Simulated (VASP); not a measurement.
# LaTe (Fm-3m) in VASP: further runs

The runs below take LaTe through single point, with PBEsol.

Everything below comes from runs of VASP 6.6.1. Logs are shortened: lines on timing, memory, paths and dates and some standing lists are left out, and cuts for length are marked.

**1. The cell of the first run**

The structure is cubic, space group Fm-3m (No. 225). The conventional cell has a = 6.457 Å, b = 6.457 Å, c = 6.457 Å, α = 90.00°, β = 90.00°, γ = 90.00°. Within 4.2 Å of La (site symmetry m-3m) lie 6 Te at 3.23 Å. Within 4.2 Å of Te (site symmetry m-3m) lie 6 La at 3.23 Å.

**2. Single point, PBEsol**

The input, INCAR:

```
PREC     = Accurate       # precision mode
ENCUT    = 500            # plane-wave cutoff, eV
EDIFF    = 1E-6           # SCF threshold, eV
ISMEAR   = 0              # smearing method
SIGMA    = 0.05           # smearing width, eV
LREAL    = F              # projectors in reciprocal space
LASPH    = T              # aspherical terms in the spheres
NELM     = 200            # most SCF steps
ALGO     = Normal         # electronic algorithm
ISIF     = 2              # what is computed and relaxed
LWAVE    = F              # write WAVECAR
LCHARG   = F              # write CHGCAR
GGA      = PS             # functional
NBANDS   = 16             # bands
GGA_COMPAT= F            
LMAXMIX  = 6              # l up to which the mixer works
```

The input, KPOINTS:

```
regular mesh
0
Gamma
  6 6 6
```

The input, POSCAR:

```
LaTe
1.0
    0.0000000000      3.2284740861      3.2284740861
    3.2284740861      0.0000000000      3.2284740861
    3.2284740861      3.2284740861      0.0000000000
La Te
1 1
Direct
    0.5000000000      0.5000000000      0.5000000000
    0.0000000000      0.0000000000      0.0000000000
```

Potentials or basis: VASP PAW PBE potentials, release 64 (La, Te).

Launch:

```
cat potpaw_PBE.64/La/POTCAR potpaw_PBE.64/Te/POTCAR > POTCAR
mpirun -np 1 vasp_std > vasp.out
```

OUTCAR:

```text
PREC = Accurate
   ENCUT = 500
   EDIFF = 1E-6
   ISMEAR = 0
   LREAL = F
   LASPH = T
   NELM = 200
   ISIF = 2
   GGA = PS

 ion  position               nearest neighbor table
   1  0.500  0.500  0.500-   2 3.23   2 3.23   2 3.23   2 3.23   2 3.23   2 3.23
   2  0.000  0.000  0.000-   1 3.23   1 3.23   1 3.23   1 3.23   1 3.23   1 3.23

  LATTYP: Found a face centered cubic cell.
 ALAT       =     6.4569481722

  Lattice vectors:

 A1 = (   0.0000000000,   3.2284740861,   3.2284740861)
 A2 = (   3.2284740861,   0.0000000000,   3.2284740861)
 A3 = (   3.2284740861,   3.2284740861,   0.0000000000)

Analysis of symmetry for initial positions (statically):
=====================================================================
 Subroutine PRICEL returns:
 Original cell was already a primitive cell.

 Routine SETGRP: Setting up the symmetry group for a
 face centered cubic supercell.

 Subroutine GETGRP returns: Found 48 space group operations
 (whereof 48 operations were pure point group operations)
 out of a pool of 48 trial point group operations.

The static configuration has the point symmetry O_h .

Analysis of symmetry for dynamics (positions and initial velocities):
=====================================================================
 Subroutine PRICEL returns:
 Original cell was already a primitive cell.

 Routine SETGRP: Setting up the symmetry group for a
 face centered cubic supercell.

 Subroutine GETGRP returns: Found 48 space group operations
 (whereof 48 operations were pure point group operations)
 out of a pool of 48 trial point group operations.

The dynamic configuration has the point symmetry O_h .

 Subroutine INISYM returns: Found 48 space group operations
 (whereof 48 operations are pure point group operations),
 and found     1 'primitive' translations

----------------------------------------------------------------------------------------

                                     Primitive cell

  volume of cell :      67.3011

  direct lattice vectors                    reciprocal lattice vectors
     0.000000000  3.228474086  3.228474086    -0.154871926  0.154871926  0.154871926
     3.228474086  0.000000000  3.228474086     0.154871926 -0.154871926  0.154871926
     3.228474086  3.228474086  0.000000000     0.154871926  0.154871926 -0.154871926

  length of vectors
     4.565751838  4.565751838  4.565751838     0.268246045  0.268246045  0.268246045

  position of ions in fractional coordinates (direct lattice)
     0.500000000  0.500000000  0.500000000
     0.000000000  0.000000000  0.000000000

  ion indices of the primitive-cell ions
   primitive index   ion index
                 1           1
                 2           2

----------------------------------------------------------------------------------------

 KPOINTS: regular mesh

Automatic generation of k-mesh.
 Grid dimensions read from file:
 generate k-points for:    6    6    6

 Generating k-lattice:

  Cartesian coordinates                     Fractional coordinates (reciprocal lattice)
    -0.025811988  0.025811988  0.025811988     0.166666667  0.000000000  0.000000000
     0.025811988 -0.025811988  0.025811988     0.000000000  0.166666667  0.000000000
     0.025811988  0.025811988 -0.025811988     0.000000000  0.000000000  0.166666667

  Length of vectors
     0.044707674  0.044707674  0.044707674

  Shift w.r.t. Gamma in fractional coordinates (k-lattice)
     0.000000000  0.000000000  0.000000000

 Subroutine IBZKPT returns following result:
 ===========================================

 Found     16 irreducible k-points:

 Following reciprocal coordinates:
            Coordinates               Weight
  0.000000  0.000000  0.000000      1.000000
  0.166667  0.000000  0.000000      8.000000
  0.333333  0.000000  0.000000      8.000000
  0.500000  0.000000  0.000000      4.000000
  0.166667  0.166667  0.000000      6.000000
  0.333333  0.166667  0.000000     24.000000
[... 8 lines left out ...]
 -0.333333  0.333333  0.166667     24.000000
 -0.333333  0.500000  0.166667     12.000000
   k-points           NKPTS =     16   k-points in BZ     NKDIM =     16   number of bands    NBANDS=     16
   number of dos      NEDOS =    301   number of ions     NIONS =      2
   total plane-waves  NPLWV =  46656
   dimension x,y,z NGX =    36 NGY =   36 NGZ =   36
   dimension x,y,z NGXF=    72 NGYF=   72 NGZF=   72
   ions per type =               1   1
   NGX,Y,Z   is equivalent  to a cutoff of  13.11, 13.11, 13.11 a.u.
   NGXF,Y,Z  is equivalent  to a cutoff of  26.22, 26.22, 26.22 a.u.
 SYSTEM =  unknown system
   PREC   = accura    normal or accurate (medium, high low for compatibility)
   ISTART =      0    job   : 0-new  1-cont  2-samecut
   ICHARG =      2    charge: 1-file 2-atom 10-const
   ISPIN  =      1    spin polarized calculation?
   LNONCOLLINEAR =      F non collinear calculations
   LSORBIT =      F    spin-orbit coupling
   LASPH  =      T    aspherical Exc in radial PAW
   ENCUT  =  500.0 eV  36.75 Ry    6.06 a.u.   8.32  8.32  8.32*2*pi/ulx,y,z
   NELM   =    200;   NELMIN=  2; NELMDL= -5     # of ELM steps
   EDIFF  = 0.1E-05   stopping-criterion for ELM
   LREAL  =      F    real-space projection
   EDIFFG = 0.1E-04   stopping-criterion for IOM
   NSW    =      0    number of steps for IOM
   IBRION =     -1    ionic relax: 0-MD 1-quasi-New 2-CG
   NFREE  =      0    steps in history (QN), initial steepest desc. (CG)
   ISIF   =      2    stress and relaxation
   ISYM   =      2    0-nonsym 1-usesym 2-fastsym
   POTIM  = 0.5000    time-step for ionic-motion
   TEBEG  =    0.0;   TEEND  =   0.0 temperature during run
   PSTRESS=    0.0 pullay stress
   NELECT =      17.0000    total number of electrons
   NUPDOWN=      -1.0000    fix difference up-down
   EMIN   =  10.00;   EMAX   =-10.00  energy-range for DOS
   EFERMI =   0.00;   METHOD = LEGACY
   ISMEAR =     0;   SIGMA  =   0.05  broadening in eV -4-tet -1-fermi 0-gaus
   EFERMI_NEDOS =   21; number of points for ismear=-14 and -15
   IALGO  =     38    algorithm
   IMIX   =      4    mixing-type and parameters
     AMIX     =   0.40;   BMIX     =  1.00
     AMIX_MAG =   1.60;   BMIX_MAG =  1.00
  volume/ion in A,a.u.               =      33.65       227.08
  Fermi-wavevector in a.u.,A,eV,Ry     =   1.034865  1.955612 14.571108  1.070946
  Thomas-Fermi vector in A             =   2.169181
   LORBIT       =      0    0 simple, 1 ext, 2 COOP (PROOUT), +10 PAW based schemes
   GGA     = PS    functional components
   LHFCALC =     F    Hartree Fock is set to
   AEXX    =    0.0000 exact exchange contribution
   IVDW    =     0    specifies the selected vdW correction
   LEPSILON=     F    determine dielectric tensor
   LRPA    =     F    only Hartree local field effects (RPA)
 non-spin polarized calculation
 Gauss-broadening in eV      SIGMA  =   0.05
  energy-cutoff  :      500.00
  volume of cell :       67.30
 maximum number of plane-waves:      1724
 NGX is ok and might be reduce to    36
   NGX = 17   NGY = 17   NGZ = 17

 number of electron      16.9999999 magnetization

 Free energy of the ion-electron system (eV)
  ---------------------------------------------------
  ext. energy  EPLUGINS =         0.00000000
  ---------------------------------------------------
  free energy    TOTEN  =       -12.07765866 eV

  energy without entropy =      -12.07680997  energy(sigma->0) =      -12.07723431

 E-fermi :   8.1765     XC(G=0):  -9.6408

 val. band max:        8.1523439159   @ k =   0.1667   0.0000   0.0000
 cond. band min:       8.3372939448   @ k =  -0.3333   0.3333   0.0000
 fundamental gap:      0.1849500289
 Fermi energy:         8.1765291160

 k-point     1 :       0.0000    0.0000    0.0000
  band No.  band energies     occupation
      1     -25.3433      2.00000
      2      -8.9991      2.00000
      3      -8.9991      2.00000
      4      -8.9991      2.00000
      5      -4.1733      2.00000
      6       5.8321      2.00000
[... 8 lines left out ...]
     15       9.5888      0.00000
     16       9.6506      0.00000

 k-point     2 :       0.1667    0.0000    0.0000
  band No.  band energies     occupation
      1     -25.3379      2.00000
      2      -9.1265      2.00000
      3      -9.0027      2.00000
      4      -9.0027      2.00000
      5      -3.9122      2.00000
      6       4.8042      2.00000
[... 8 lines left out ...]
     15       9.6539      0.00000
     16       9.6914      0.00000

 k-point     3 :       0.3333    0.0000    0.0000
  band No.  band energies     occupation
      1     -25.3272      2.00000
      2      -9.3562      2.00000
      3      -9.0098      2.00000
      4      -9.0098      2.00000
      5      -3.3787      2.00000
      6       3.4531      2.00000
[... 8 lines left out ...]
     15       9.6606      0.00000
     16       9.9000      0.00000

 k-point     4 :       0.5000    0.0000    0.0000
  band No.  band energies     occupation
      1     -25.3218      2.00000
      2      -9.4612      2.00000
      3      -9.0133      2.00000
      4      -9.0133      2.00000
      5      -3.0967      2.00000
      6       2.8957      2.00000
[... 8 lines left out ...]
     15       9.6639      0.00000
     16      10.2683      0.00000
[... 172 lines left out ...]
 k-point    14 :       0.5000    0.3333    0.1667
  band No.  band energies     occupation
      1     -25.3199      2.00000
      2      -9.3008      2.00000
      3      -9.1225      2.00000
      4      -9.0534      2.00000
      5      -3.4840      2.00000
      6       3.6783      2.00000
[... 8 lines left out ...]
     15       9.6175      0.00000
     16       9.9153      0.00000

 k-point    15 :      -0.3333    0.3333    0.1667
  band No.  band energies     occupation
      1     -25.3163      2.00000
      2      -9.3066      2.00000
      3      -9.1520      2.00000
      4      -9.0800      2.00000
      5      -3.4411      2.00000
      6       3.7508      2.00000
[... 8 lines left out ...]
     15       9.6163      0.00000
     16      10.0676      0.00000

 k-point    16 :      -0.3333    0.5000    0.1667
  band No.  band energies     occupation
      1     -25.3144      2.00000
      2      -9.2388      2.00000
      3      -9.1544      2.00000
      4      -9.1479      2.00000
      5      -3.6225      2.00000
      6       4.3993      2.00000
[... 8 lines left out ...]
     15       9.6161      0.00000
     16       9.9579      0.00000

------------------------ aborting loop because EDIFF is reached ----------------------------------------

  FORCE on cell =-STRESS in cart. coord.  units (eV):
  Direction    XX          YY          ZZ          XY          YZ          ZX
  --------------------------------------------------------------------------------------
  -------------------------------------------------------------------------------------
  Total       -0.7848251     -0.7848251     -0.7848251      0.0000000      0.0000000     -0.0000000
  in kB      -18.6836424    -18.6836424    -18.6836424      0.0000000      0.0000000     -0.0000000
  external PRESSURE =     -18.6836424 kB  Pullay stress =       0.0000000 kB

 VOLUME and BASIS-vectors are now :
 -----------------------------------------------------------------------------
  energy-cutoff  :      500.00
  volume of cell :       67.30
      direct lattice vectors                 reciprocal lattice vectors
     0.000000000  3.228474086  3.228474086    -0.154871926  0.154871926  0.154871926
     3.228474086  0.000000000  3.228474086     0.154871926 -0.154871926  0.154871926
     3.228474086  3.228474086  0.000000000     0.154871926  0.154871926 -0.154871926

 POSITION                                       TOTAL-FORCE (eV/Angst)
 -----------------------------------------------------------------------------------
      3.22847      3.22847      3.22847         0.000000      0.000000      0.000000
      0.00000      0.00000      0.00000        -0.000000     -0.000000     -0.000000
 -----------------------------------------------------------------------------------
    total drift:                                0.000000      0.000000      0.000000

  FREE ENERGIE OF THE ION-ELECTRON SYSTEM (eV)
  ---------------------------------------------------
  free  energy   TOTEN  =       -12.0776586609 eV

  energy  without entropy=      -12.0768099658  energy(sigma->0) =      -12.07723431
```

Run time: 11 s. Hardware: 1 thread of Intel Xeon 6975P-C (Granite Rapids), shared host; peak memory 0.21 GiB.

What came out:

* Free energy: -12.0777 eV
* Pressure: -1.9 GPa
* Band gap on the k mesh: zero (an odd number of electrons rules out a gap without spin polarisation)

Caveat: the PAW data sets were made with another functional, which shifts forces and pressure a little; spin-orbit coupling is left out, which moves the levels of the heavy elements.

**3. Single point, PBEsol (33.24 Å³/atom)**

This run uses another cell than the first one, of 33.24 Å³/atom.

The input, INCAR:

```
ALGO     = Normal         # electronic algorithm
EDIFF    = 1E-6           # SCF threshold, eV
ENCUT    = 500            # plane-wave cutoff, eV
GGA      = PS             # functional
GGA_COMPAT= False        
ISIF     = 2              # what is computed and relaxed
ISMEAR   = 0              # smearing method
LASPH    = True           # aspherical terms in the spheres
LCHARG   = False          # write CHGCAR
LMAXMIX  = 6              # l up to which the mixer works
LREAL    = False          # projectors in reciprocal space
LWAVE    = False          # write WAVECAR
NBANDS   = 16             # bands
NELM     = 200            # most SCF steps
PREC     = Accurate       # precision mode
SIGMA    = 0.05           # smearing width, eV
```

The input, KPOINTS:

```
k-points
0
Gamma
  6 6 6
```

The input, POSCAR:

```
LaTe
1.0
    0.0000000000      3.2152535461      3.2152535461
    3.2152535461      0.0000000000      3.2152535461
    3.2152535461      3.2152535461      0.0000000000
La Te
1 1
Direct
    0.5000000000      0.5000000000      0.5000000000
    0.0000000000      0.0000000000      0.0000000000
```

Potentials or basis: VASP PAW PBE potentials, release 64 (La, Te).

Launch:

```
cat potpaw_PBE.64/La/POTCAR potpaw_PBE.64/Te/POTCAR > POTCAR
mpirun -np 1 vasp_std > vasp.out
```

It took 11 s on 1 thread of Intel Xeon 6975P-C (Granite Rapids), shared host; peak memory 0.21 GiB.

It converged, with:

| Property | Result |
| --- | --- |
| Free energy | -12.0854 eV |
| Pressure | -1.2 GPa |
| Band gap on the k mesh | zero (an odd number of electrons rules out a gap without spin polarisation) |

Levels at points of the mesh, in eV from the Fermi level:
| k point | band 6 | band 7 | band 8 | band 9 | band 10 | band 11 | band 12 | band 13 |
| --- | --- | --- | --- | --- | --- | --- | --- | --- |
| (0.00, 0.00, 0.00) | -2.34 | -2.34 | -2.34 | -0.09 | -0.09 | -0.09 | 0.58 | 0.58 |
| (0.50, 0.00, 0.00) | -5.31 | -3.95 | -3.95 | 0.77 | 1.16 | 1.16 | 1.39 | 1.39 |
| (0.50, 0.50, 0.00) | -3.71 | -2.75 | -2.75 | -1.70 | 1.27 | 1.27 | 1.35 | 1.35 |

Caveat: the PAW data sets were made with another functional, which shifts forces and pressure a little; spin-orbit coupling is left out, which moves the levels of the heavy elements.

**4. Single point, PBEsol (32.60 Å³/atom)**

This run uses another cell than the first one, of 32.60 Å³/atom.

The input, INCAR:

```
SYSTEM = LaTe
PREC = Accurate
ENCUT = 500
EDIFF = 1E-6
ISMEAR = 0
SIGMA = 0.05
LREAL = .FALSE.
LASPH = .TRUE.
NELM = 200
ALGO = Normal
ISIF = 2
LWAVE = .FALSE.
LCHARG = .FALSE.
GGA = PS
NBANDS = 16
GGA_COMPAT = .FALSE.
LMAXMIX = 6
```

The input, KPOINTS:

```
regular mesh
0
G
  6 6 6
  0 0 0
```

The input, POSCAR:

```
LaTe
1.0
    0.0000000000      3.1944385695      3.1944385695
    3.1944385695      0.0000000000      3.1944385695
    3.1944385695      3.1944385695      0.0000000000
La Te
1 1
Direct
    0.5000000000      0.5000000000      0.5000000000
    0.0000000000      0.0000000000      0.0000000000
```

Launch:

```
cat potpaw_PBE.64/La/POTCAR potpaw_PBE.64/Te/POTCAR > POTCAR
mpirun -np 1 vasp_std > vasp.out
```

Run time: 11 s. Hardware: 1 thread of Intel Xeon 6975P-C (Granite Rapids), shared host; peak memory 0.21 GiB.

It converged, with:

```yaml
Free_energy: -12.0902 eV
Pressure: 0.0 GPa
Band_gap_on_the_k_mesh: zero (an odd number of electrons rules out a gap without spin polarisation)
```

Levels at points of the mesh, in eV from the Fermi level:
| k point | band 7 | band 8 | band 9 | band 10 | band 11 | band 12 |
| --- | --- | --- | --- | --- | --- | --- |
| (0.00, 0.00, 0.00) | -2.32 | -2.32 | -0.10 | -0.10 | -0.10 | 0.60 |
| (0.50, 0.00, 0.00) | -3.98 | -3.98 | 0.80 | 1.22 | 1.22 | 1.47 |
| (0.50, 0.50, 0.00) | -2.73 | -2.73 | -1.74 | 1.33 | 1.34 | 1.42 |

Caveat: the PAW data sets were made with another functional, which shifts forces and pressure a little; spin-orbit coupling is left out, which moves the levels of the heavy elements.

**5. The runs side by side**

| cell | gap on the mesh (eV) | pressure (GPa) |
| --- | --- | --- |
| a = 4.566 Å, angles 60.0°, 2 atoms | none | -1.9 |
| a = 4.547 Å, angles 60.0°, 2 atoms | none | -1.2 |
| a = 4.518 Å, angles 60.0°, 2 atoms | none | 0.0 |

Alike in all rows: task single point; level PBEsol; potentials or basis VASP PAW PBE potentials, release 64 (La, Te); no spin polarisation; k mesh 6 × 6 × 6; cutoff (eV) 500; smearing gaussian 0.05 eV.

Caveats: the PAW data sets were made with another functional, which shifts forces and pressure a little; spin-orbit coupling is left out, which moves the levels of the heavy elements.

Total energies depend on the potentials used, so only differences within one code and one set of settings carry meaning.

The gap in the log of VASP goes by the Fermi energy; the results here count the filled bands.